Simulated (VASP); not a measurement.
Computed with PW91 GGA, VASP's PBE PAW potentials (set 64) (plane waves; VASP).

VASP ran on this input.

KPOINTS:
```
Automatic mesh
0
gamma
  14 14 14
0 0 0
```

**INCAR**
```
ALGO  =  Normal
LWAVE  =  .FALSE.
ISIF  =  2   ! forces and stress, cell fixed
SYSTEM  =  ZrN
ISMEAR  =  1   ! Methfessel-Paxton
GGA  =  91   ! PW91
EDIFF  =  1E-7
ENCUT  =  520
PREC  =  Accurate
SIGMA  =  0.1   ! width (eV)
LMAXMIX  =  4   ! l cut-off of mixed one-centre charges
LREAL  =  .FALSE.   ! projection in real space or not
LCHARG  =  .FALSE.
LASPH  =  .TRUE.   ! aspherical one-centre terms
NELM  =  100   ! most electronic steps
```

File POSCAR:
```
ZrN
1
    0.0000000000     2.2757980580     2.2757980580
    2.2757980580     0.0000000000     2.2757980580
    2.2757980580     2.2757980580     0.0000000000
Zr N
1 1
Direct
  0.0000000000   0.0000000000   0.0000000000
  0.5000000000   0.5000000000   0.5000000000
```

POTCAR, in this order: Zr_sv N (PBE.64 set). Program: vasp_std.

Output of the run:

**OSZICAR**
```
       N       E                     dE             d eps       ncg     rms          rms(c)
DAV:   1     0.126814756540E+03    0.12681E+03   -0.96046E+03  2512   0.141E+03
DAV:   2    -0.172087834991E+02   -0.14402E+03   -0.13695E+03  2884   0.371E+02
DAV:   3    -0.237312505764E+02   -0.65225E+01   -0.63462E+01  3460   0.747E+01
DAV:   4    -0.240009581162E+02   -0.26971E+00   -0.26949E+00  3372   0.140E+01
DAV:   5    -0.240057978425E+02   -0.48397E-02   -0.48387E-02  3396   0.174E+00    0.233E+01
DAV:   6    -0.204862173645E+02    0.35196E+01   -0.18118E+01  3040   0.347E+01    0.969E+00
DAV:   7    -0.204311657142E+02    0.55052E-01   -0.12245E+00  3296   0.885E+00    0.671E+00
DAV:   8    -0.204174607286E+02    0.13705E-01   -0.20820E-01  2916   0.414E+00    0.104E+00
DAV:   9    -0.204107864312E+02    0.66743E-02   -0.54437E-02  3220   0.154E+00    0.436E-01
DAV:  10    -0.204105545440E+02    0.23189E-03   -0.41221E-03  2888   0.735E-01    0.228E-01
DAV:  11    -0.204105362777E+02    0.18266E-04   -0.27440E-04  2832   0.203E-01    0.349E-02
DAV:  12    -0.204105327072E+02    0.35705E-05   -0.64570E-06  3536   0.261E-02    0.940E-03
DAV:  13    -0.204105327320E+02   -0.24775E-07   -0.56473E-07  2876   0.836E-03
   1 F= -.20410533E+02 E0= -.20410196E+02  d E =-.100887E-02
```

### OUTCAR
```
------------------------ aborting loop because EDIFF is reached ----------------------------------------
  FORCE on cell =-STRESS in cart. coord.  units (eV):
  Direction    XX          YY          ZZ          XY          YZ          ZX
  --------------------------------------------------------------------------------------
  Total        1.2122876      1.2122876      1.2122876      0.0000000      0.0000000      0.0000000
  in kB       82.3920081     82.3920081     82.3920081      0.0000000      0.0000000      0.0000000
  external PRESSURE =      82.3920081 kB  Pullay stress =       0.0000000 kB
  volume of cell :       23.57
      direct lattice vectors                 reciprocal lattice vectors
     0.000000000  2.275798058  2.275798058    -0.219703149  0.219703149  0.219703149
     2.275798058  0.000000000  2.275798058     0.219703149 -0.219703149  0.219703149
     2.275798058  2.275798058  0.000000000     0.219703149  0.219703149 -0.219703149
  FREE ENERGIE OF THE ION-ELECTRON SYSTEM (eV)
  ---------------------------------------------------
  free  energy   TOTEN  =       -20.4105327320 eV

  energy  without entropy=      -20.4095238640  energy(sigma->0) =      -20.41019644
```
(Selected blocks of OUTCAR.)

The compound is ZrN in the rock salt structure. This cell is one point of a volume scan, at 0.97 of the reference volume. The electron count is odd and the run is not spin-polarised, which forces a metal.
